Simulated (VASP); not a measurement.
Input:

```
CELL_PARAMETERS angstrom
      0.00000     2.27315     2.27315
      2.27315     0.00000     2.27315
      2.27315     2.27315     0.00000
ATOMIC_POSITIONS crystal
  B  0.00000 0.00000 0.00000
  P  0.25000 0.25000 0.25000
```

Level of theory: PBE GGA, VASP's PBE PAW potentials (set 64) (plane waves; VASP). Numerical set-up: 600 eV cut-off, 12×12×12 Γ-centred mesh, Gaussian smearing of 0.050 eV, potentials B P.

Each row applies one change to this cell, which was relaxed at other settings and keeps the small stress of the first row; at a fixed cut-off the stress holds a Pulay part, so it need not integrate to ΔE exactly. Stress is in GPa, positive when the cell is compressed; gaps are those on the k-mesh, and 0.00 means metallic.

```csv
change,ΔE (meV/atom),σxx,σyy,σzz,"largest shear component, with its sign (GPa)",gap (eV)
none,0.0,0.00,0.00,0.00,0.00,1.24
shear strain γ_xy = +0.5 % with the ions relaxed,0.2,0.01,0.01,0.00,-0.93,1.22
shear strain γ_xy = -0.5 % with the ions relaxed,0.2,0.01,0.01,0.00,0.93,1.22
shear strain γ_xy = +1.0 % with the ions relaxed,0.7,0.02,0.02,0.00,-1.86,1.19
shear strain γ_xy = -1.0 % with the ions relaxed,0.7,0.02,0.02,0.00,1.86,1.19
shear strain γ_xy = +1.5 % with the ions relaxed,1.5,0.04,0.04,0.00,-2.78,1.16
shear strain γ_xy = -1.5 % with the ions relaxed,1.5,0.04,0.04,0.00,2.78,1.16
shear strain γ_xy = +2.0 % with the ions relaxed,2.7,0.08,0.08,0.00,-3.71,1.12
shear strain γ_xy = -2.0 % with the ions relaxed,2.7,0.08,0.08,0.00,3.71,1.12
shear strain γ_xy = +2.5 % with the ions relaxed,4.3,0.12,0.12,-0.01,-4.64,1.07
shear strain γ_xy = -2.5 % with the ions relaxed,4.3,0.12,0.12,-0.01,4.64,1.07
shear strain γ_xy = +3.0 % with the ions relaxed,6.1,0.17,0.17,-0.01,-5.57,1.02
shear strain γ_xy = -3.0 % with the ions relaxed,6.1,0.17,0.17,-0.01,5.57,1.02
```

Failed runs are left out, and for metals the shear rows, which the mesh's noise covers.

The compound is BP in the zinc blende structure.
